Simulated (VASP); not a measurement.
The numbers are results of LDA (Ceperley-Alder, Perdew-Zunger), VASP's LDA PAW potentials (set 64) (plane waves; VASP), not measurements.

VASP input:

### POSCAR
```
CrRh3
7.58110
  0.5000000000   0.0000000000   0.0000000000
  0.0000000000   0.5000000000   0.0000000000
  0.0000000000   0.0000000000   0.5000000000
Cr Rh
1 3
Direct
  0.0000000000   0.0000000000   0.0000000000
  0.0000000000   0.5000000000   0.5000000000
  0.5000000000   0.0000000000   0.5000000000
  0.5000000000   0.5000000000   0.0000000000
```

**KPOINTS**
```
Automatic mesh
0
Gamma
6 6 6
0 0 0
```

**INCAR**
```
SYSTEM=CrRh3
PREC=Accurate; ENCUT=300; LREAL=.FALSE.
LASPH=.TRUE.
EDIFF=1E-6; NELM=100; ALGO=Normal
LMAXMIX=4
ISMEAR=0; SIGMA=0.2
ISPIN=2
ISIF=2
LWAVE=.FALSE.; LCHARG=.FALSE.; LORBIT=11
```

POTCAR, in this order: Cr_pv Rh_pv (LDA.64 set). Program: vasp_std. The INCAR's line for the spin-polarised start is left out here.

Output

### OSZICAR
```
       N       E                     dE             d eps       ncg     rms          rms(c)
DAV:   1     0.544425700590E+03    0.54443E+03   -0.24891E+04  3229   0.124E+03
DAV:   2    -0.179404176234E+02   -0.56237E+03   -0.54118E+03  3131   0.446E+02
DAV:   3    -0.401787847379E+02   -0.22238E+02   -0.21420E+02  3154   0.987E+01
DAV:   4    -0.405553393830E+02   -0.37655E+00   -0.37503E+00  3713   0.119E+01
DAV:   5    -0.405637297641E+02   -0.83904E-02   -0.83253E-02  3316   0.165E+00    0.284E+01
DAV:   6    -0.699123436972E+02   -0.29349E+02   -0.23680E+02  3148   0.612E+01    0.754E+02
DAV:   7    -0.655704868764E+02    0.43419E+01   -0.44721E+00  3141   0.123E+01    0.102E+03
DAV:   8    -0.656730940373E+02   -0.10261E+00   -0.25032E+00  3197   0.229E+00    0.103E+03
DAV:   9    -0.471280699613E+02    0.18545E+02   -0.62859E+01  3182   0.274E+01    0.608E+01
DAV:  10    -0.379488561421E+02    0.91792E+01   -0.28111E+01  3628   0.571E+01    0.203E+01
DAV:  11    -0.369821485740E+02    0.96671E+00   -0.66204E+00  3076   0.107E+01    0.285E+01
DAV:  12    -0.368944083560E+02    0.87740E-01   -0.17080E-01  2995   0.256E+00    0.307E+01
DAV:  13    -0.368888449977E+02    0.55634E-02   -0.36792E-02  3015   0.108E+00    0.345E+01
DAV:  14    -0.368989125956E+02   -0.10068E-01   -0.31983E-02  3316   0.843E-01    0.354E+01
DAV:  15    -0.368902756421E+02    0.86370E-02   -0.76831E-03  3269   0.448E-01    0.354E+01
DAV:  16    -0.368764996070E+02    0.13776E-01   -0.15605E-01  3457   0.177E+00    0.373E+01
DAV:  17    -0.368691129098E+02    0.73867E-02   -0.35091E-02  3186   0.104E+00    0.365E+01
DAV:  18    -0.368698109574E+02   -0.69805E-03   -0.31522E-02  3042   0.875E-01    0.340E+01
DAV:  19    -0.368703662048E+02   -0.55525E-03   -0.54495E-03  3116   0.409E-01    0.295E+01
DAV:  20    -0.368741810500E+02   -0.38148E-02   -0.12056E-02  3402   0.517E-01    0.258E+01
DAV:  21    -0.368688810408E+02    0.53000E-02   -0.57204E-03  3183   0.318E-01    0.192E+01
DAV:  22    -0.368666658292E+02    0.22152E-02   -0.18379E-03  3057   0.240E-01    0.109E+01
DAV:  23    -0.368653400437E+02    0.13258E-02   -0.24827E-03  3097   0.199E-01    0.714E+00
DAV:  24    -0.368651868355E+02    0.15321E-03   -0.16297E-04  2927   0.753E-02    0.579E+00
DAV:  25    -0.368651752532E+02    0.11582E-04   -0.34873E-06  2473   0.111E-02    0.576E+00
DAV:  26    -0.368651892171E+02   -0.13964E-04   -0.39454E-06  1879   0.946E-03    0.585E+00
DAV:  27    -0.368651550792E+02    0.34138E-04   -0.18041E-06  1890   0.750E-03    0.558E+00
DAV:  28    -0.368650491286E+02    0.10595E-03   -0.19050E-05  2690   0.210E-02    0.474E+00
DAV:  29    -0.368649338750E+02    0.11525E-03   -0.17967E-05  2755   0.238E-02    0.332E+00
DAV:  30    -0.368648436776E+02    0.90197E-04   -0.48155E-05  2726   0.318E-02    0.186E+00
DAV:  31    -0.368648137570E+02    0.29921E-04   -0.13985E-05  2823   0.189E-02    0.816E-01
DAV:  32    -0.368648063470E+02    0.74099E-05   -0.72343E-06  2353   0.116E-02    0.298E-01
DAV:  33    -0.368648054359E+02    0.91118E-06   -0.88410E-07  1926   0.469E-03
   1 F= -.36864805E+02 E0= -.36810052E+02  d E =-.109508E+00  mag=    -0.0001
```

### OUTCAR
```
------------------------ aborting loop because EDIFF is reached ----------------------------------------
  FORCE on cell =-STRESS in cart. coord.  units (eV):
  Direction    XX          YY          ZZ          XY          YZ          ZX
  --------------------------------------------------------------------------------------
  Total       -6.3471979     -6.3471979     -6.3471979     -0.0000000      0.0000000     -0.0000000
  in kB     -186.7178918   -186.7178918   -186.7178918     -0.0000000      0.0000000     -0.0000000
  external PRESSURE =    -186.7178918 kB  Pullay stress =       0.0000000 kB
  volume of cell :       54.46
      direct lattice vectors                 reciprocal lattice vectors
     3.790550000  0.000000000  0.000000000     0.263813958  0.000000000  0.000000000
     0.000000000  3.790550000  0.000000000     0.000000000  0.263813958  0.000000000
     0.000000000  0.000000000  3.790550000     0.000000000  0.000000000  0.263813958
 POSITION                                       TOTAL-FORCE (eV/Angst)
 -----------------------------------------------------------------------------------
      0.00000      0.00000      0.00000         0.000000      0.000000      0.000000
      0.00000      1.89528      1.89528         0.000000      0.000000      0.000000
      1.89528      0.00000      1.89528         0.000000      0.000000      0.000000
      1.89528      1.89528      0.00000         0.000000      0.000000      0.000000
 -----------------------------------------------------------------------------------
    total drift:                                0.000000     -0.000000     -0.000000
  FREE ENERGIE OF THE ION-ELECTRON SYSTEM (eV)
  ---------------------------------------------------
  free  energy   TOTEN  =       -36.8648054359 eV

  energy  without entropy=      -36.7552977629  energy(sigma->0) =      -36.81005160

 total charge

# of ion       s       p       d       tot
------------------------------------------
    1        0.362   6.291   4.060  10.712
    2        0.431   6.315   7.058  13.805
    3        0.431   6.315   7.058  13.805
    4        0.431   6.315   7.058  13.805
--------------------------------------------------
tot          1.655  25.237  25.235  52.127

 magnetization (x)

# of ion       s       p       d       tot
------------------------------------------
    1       -0.000  -0.000  -0.001  -0.001
    2        0.000   0.000   0.000   0.000
    3        0.000   0.000   0.000   0.000
    4        0.000   0.000   0.000   0.000
--------------------------------------------------
tot          0.000  -0.000  -0.001  -0.001
```
(Selected blocks of OUTCAR.)

At this cut-off the stress carries a Pulay error, which pulls relaxed volumes low.  The run has a spin-polarised start. Other spin orders were not tried in this run.

The structure comes from a computed database's CrRh3 entry (Pm-3m); how it stands against other phases isn't given here. The cell was not relaxed at this level. The run is one of a series of settings (KPOINTS 6×6×6 Γ-centred mesh against the base run), some of them coarse on purpose.
